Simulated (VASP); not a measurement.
# KZrO3 (Pm-3m) in VASP: single point with r2SCAN

Aim: the single point of KZrO3 with r2SCAN.

All numbers are computed with VASP 6.6.1; they aren't measurements. Logs are shortened: lines on timing, memory, paths and dates and some standing lists are left out, and cuts for length are marked.

## (1) The cell of the first run

The structure is cubic, space group Pm-3m (No. 221). Conventional cell: a = 4.185 Å, b = 4.185 Å, c = 4.185 Å, α = 90.00°, β = 90.00°, γ = 90.00°. K (site symmetry m-3m) has 12 O at 2.96 Å and 8 Zr at 3.62 Å within 3.9 Å. Within 2.8 Å of Zr (site symmetry m-3m) lie 6 O at 2.09 Å. Within 2.8 Å of O (site symmetry 4/mmm) lie 2 Zr at 2.09 Å.

## (2) Single point, r2SCAN

File POSCAR:

```
KZrO3
1.0
    4.1845316808      0.0000000000      0.0000000000
    0.0000000000      4.1845316808      0.0000000000
    0.0000000000      0.0000000000      4.1845316808
K Zr O
1 1 3
Direct
    0.0000000000      0.0000000000      0.0000000000
    0.5000000000      0.5000000000      0.5000000000
    0.5000000000      0.5000000000      0.0000000000
    0.0000000000      0.5000000000      0.5000000000
    0.5000000000      0.0000000000      0.5000000000
```

File INCAR.step1:

```
PREC = Accurate
ENCUT = 520
ISMEAR = 1
SIGMA = 0.1
LREAL = F
LASPH = T
NELM = 100
NBANDS = 28
GGA = PE
ALGO = Normal
EDIFF = 1E-4
LWAVE = T
LCHARG = F
```

File INCAR.step2:

```
PREC = Accurate
ENCUT = 520
EDIFF = 1E-6
ISMEAR = 1
SIGMA = 0.1
LREAL = F
LASPH = T
NELM = 100
ALGO = Normal
ISIF = 2
LWAVE = F
LCHARG = F
METAGGA = R2SCAN
LMIXTAU = T
NBANDS = 28
ISTART = 1
```

File KPOINTS:

```
regular mesh
0
Gamma
  11 11 11
```

Potentials or basis: VASP PAW PBE potentials, release 64 (K_sv, Zr_sv, O).

Started as:

```sh
> cat potpaw_PBE.64/K_sv/POTCAR potpaw_PBE.64/Zr_sv/POTCAR potpaw_PBE.64/O/POTCAR > POTCAR
> cp INCAR.step1 INCAR
> mpirun -np 1 vasp_std > vasp.out
> cp INCAR.step2 INCAR
> mpirun -np 1 vasp_std > vasp.out
```

OUTCAR:

```text
PREC = Accurate
   ENCUT = 520
   EDIFF = 1E-6
   ISMEAR = 1
   LREAL = F
   LASPH = T
   NELM = 100
   ISIF = 2
   METAGGA = R2SCAN
   ISTART = 1

 ion  position               nearest neighbor table
   1  0.000  0.000  0.000-   2 3.62   2 3.62   2 3.62   2 3.62   2 3.62   2 3.62   2 3.62   2 3.62

   2  0.500  0.500  0.500-   3 2.09   4 2.09   5 2.09   3 2.09   5 2.09   4 2.09   1 3.62   1 3.62
                             1 3.62   1 3.62   1 3.62   1 3.62   1 3.62   1 3.62
   3  0.500  0.500  0.000-   2 2.09   2 2.09
   4  0.000  0.500  0.500-   2 2.09   2 2.09
   5  0.500  0.000  0.500-   2 2.09   2 2.09

  LATTYP: Found a simple cubic cell.
 ALAT       =     4.1845316808

  Lattice vectors:

 A1 = (   4.1845316808,   0.0000000000,   0.0000000000)
 A2 = (   0.0000000000,   4.1845316808,   0.0000000000)
 A3 = (   0.0000000000,   0.0000000000,   4.1845316808)

Analysis of symmetry for initial positions (statically):
=====================================================================
 Subroutine PRICEL returns:
 Original cell was already a primitive cell.

 Routine SETGRP: Setting up the symmetry group for a
 simple cubic supercell.

 Subroutine GETGRP returns: Found 48 space group operations
 (whereof 48 operations were pure point group operations)
 out of a pool of 48 trial point group operations.

The static configuration has the point symmetry O_h .

Analysis of symmetry for dynamics (positions and initial velocities):
=====================================================================
 Subroutine PRICEL returns:
 Original cell was already a primitive cell.

 Routine SETGRP: Setting up the symmetry group for a
 simple cubic supercell.

 Subroutine GETGRP returns: Found 48 space group operations
 (whereof 48 operations were pure point group operations)
 out of a pool of 48 trial point group operations.

The dynamic configuration has the point symmetry O_h .

 Subroutine INISYM returns: Found 48 space group operations
 (whereof 48 operations are pure point group operations),
 and found     1 'primitive' translations

----------------------------------------------------------------------------------------

                                     Primitive cell

  volume of cell :      73.2724

  direct lattice vectors                    reciprocal lattice vectors
     4.184531681  0.000000000  0.000000000     0.238975368  0.000000000  0.000000000
     0.000000000  4.184531681  0.000000000     0.000000000  0.238975368  0.000000000
     0.000000000  0.000000000  4.184531681     0.000000000  0.000000000  0.238975368

  length of vectors
[... 92 lines left out ...]
   IBRION =     -1    ionic relax: 0-MD 1-quasi-New 2-CG
   NFREE  =      0    steps in history (QN), initial steepest desc. (CG)
   ISIF   =      2    stress and relaxation
   ISYM   =      2    0-nonsym 1-usesym 2-fastsym
   POTIM  = 0.5000    time-step for ionic-motion
   TEBEG  =    0.0;   TEEND  =   0.0 temperature during run
   PSTRESS=    0.0 pullay stress
   NELECT =      39.0000    total number of electrons
   NUPDOWN=      -1.0000    fix difference up-down
   EMIN   =  10.00;   EMAX   =-10.00  energy-range for DOS
   EFERMI =   0.00;   METHOD = LEGACY
   ISMEAR =     1;   SIGMA  =   0.10  broadening in eV -4-tet -1-fermi 0-gaus
   EFERMI_NEDOS =   21; number of points for ismear=-14 and -15
   IALGO  =     38    algorithm
   IMIX   =      4    mixing-type and parameters
     AMIX     =   0.40;   BMIX     =  1.00
     AMIX_MAG =   1.60;   BMIX_MAG =  1.00
  volume/ion in A,a.u.               =      14.65        98.89
  Fermi-wavevector in a.u.,A,eV,Ry     =   1.326731  2.507158 23.949177  1.760215
  Thomas-Fermi vector in A             =   2.456096
   LORBIT       =      0    0 simple, 1 ext, 2 COOP (PROOUT), +10 PAW based schemes
   METAGGA = R2SCAN    functional components
   LHFCALC =     F    Hartree Fock is set to
   AEXX    =    0.0000 exact exchange contribution
   IVDW    =     0    specifies the selected vdW correction
   LEPSILON=     F    determine dielectric tensor
   LRPA    =     F    only Hartree local field effects (RPA)
 non-spin polarized calculation
 Methfessel and Paxton  Order N= 1 SIGMA  =   0.10
  energy-cutoff  :      520.00
  volume of cell :       73.27
 maximum number of plane-waves:      1993
 NGX is ok and might be reduce to    32
   NGX = 15   NGY = 15   NGZ = 15

 number of electron      39.0000000 magnetization

 Free energy of the ion-electron system (eV)
  ---------------------------------------------------
  ext. energy  EPLUGINS =         0.00000000
  ---------------------------------------------------
  free energy    TOTEN  =       -59.92090297 eV

  energy without entropy =      -59.91876167  energy(sigma->0) =      -59.92018920

 E-fermi :   1.3886     XC(G=0): -10.6461

 val. band max:        1.3822781378   @ k =   0.4545   0.2727   0.0909
 cond. band min:       1.3915774729   @ k =   0.4545   0.2727   0.1818
 fundamental gap:      0.0092993352
 Fermi energy:         1.3885963693

 k-point     1 :       0.0000    0.0000    0.0000
  band No.  band energies     occupation
      1     -46.7755      2.00000
      2     -26.9352      2.00000
      3     -24.1977      2.00000
      4     -24.1977      2.00000
      5     -24.1977      2.00000
      6     -15.8014      2.00000
[... 733 lines left out ...]
     27      11.1494      0.00000
     28      11.9054      0.00000

 [... further k-points ...]

------------------------ aborting loop because EDIFF is reached ----------------------------------------

  FORCE on cell =-STRESS in cart. coord.  units (eV):
  Direction    XX          YY          ZZ          XY          YZ          ZX
  --------------------------------------------------------------------------------------
  -------------------------------------------------------------------------------------
  Total        0.0904107      0.0904107      0.0904107     -0.0000000     -0.0000000     -0.0000000
  in kB        1.9769228      1.9769228      1.9769228     -0.0000000     -0.0000000     -0.0000000
  external PRESSURE =       1.9769228 kB  Pullay stress =       0.0000000 kB

 VOLUME and BASIS-vectors are now :
 -----------------------------------------------------------------------------
  energy-cutoff  :      520.00
  volume of cell :       73.27
      direct lattice vectors                 reciprocal lattice vectors
     4.184531681  0.000000000  0.000000000     0.238975368  0.000000000  0.000000000
     0.000000000  4.184531681  0.000000000     0.000000000  0.238975368  0.000000000
     0.000000000  0.000000000  4.184531681     0.000000000  0.000000000  0.238975368

 POSITION                                       TOTAL-FORCE (eV/Angst)
 -----------------------------------------------------------------------------------
      0.00000      0.00000      0.00000         0.000000      0.000000      0.000000
      2.09227      2.09227      2.09227         0.000000      0.000000      0.000000
      2.09227      2.09227      0.00000         0.000000      0.000000      0.000000
      0.00000      2.09227      2.09227         0.000000      0.000000      0.000000
      2.09227      0.00000      2.09227         0.000000      0.000000      0.000000
 -----------------------------------------------------------------------------------
    total drift:                                0.000000     -0.000000     -0.000000

  FREE ENERGIE OF THE ION-ELECTRON SYSTEM (eV)
  ---------------------------------------------------
  free  energy   TOTEN  =       -59.9209029718 eV

  energy  without entropy=      -59.9187616653  energy(sigma->0) =      -59.92018920
```

OSZICAR.step1:

```text
N       E                     dE             d eps       ncg     rms          rms(c)
DAV:   1     0.336404189251E+03    0.33640E+03   -0.21074E+04  3136   0.137E+03
DAV:   2    -0.201871135852E+02   -0.35659E+03   -0.34874E+03  3892   0.384E+02
DAV:   3    -0.418135631908E+02   -0.21626E+02   -0.21444E+02  5004   0.856E+01
DAV:   4    -0.424748062492E+02   -0.66124E+00   -0.66000E+00  4536   0.121E+01
DAV:   5    -0.424878377426E+02   -0.13031E-01   -0.13030E-01  4420   0.145E+00    0.274E+01
DAV:   6    -0.366740415539E+02    0.58138E+01   -0.24055E+01  3904   0.308E+01    0.115E+01
DAV:   7    -0.366497205865E+02    0.24321E-01   -0.13720E+00  4452   0.652E+00    0.753E+00
DAV:   8    -0.366377054264E+02    0.12015E-01   -0.22202E-01  3828   0.366E+00    0.137E+00
DAV:   9    -0.366313029425E+02    0.64025E-02   -0.38293E-02  4372   0.114E+00    0.411E-01
DAV:  10    -0.366322656582E+02   -0.96272E-03   -0.63448E-03  4108   0.650E-01    0.247E-01
DAV:  11    -0.366321561994E+02    0.10946E-03   -0.92238E-04  3604   0.242E-01    0.725E-02
DAV:  12    -0.366321812410E+02   -0.25042E-04   -0.89856E-05  2976   0.694E-02
   1 F= -.36632181E+02 E0= -.36631618E+02  d E =-.169065E-02
```

Wall time 2.8 min (1 thread of Intel Xeon 6975P-C, shared host); peak memory 0.26 GiB.

What came out:

| Item | Value |
| --- | --- |
| Free energy | -59.9209 eV |
| Pressure | 0.2 GPa |

Caveat: the PAW data sets were made with another functional, which shifts forces and pressure a little; an odd number of electrons without spin polarisation forces a metal; a magnetic or distorted state may lie lower.
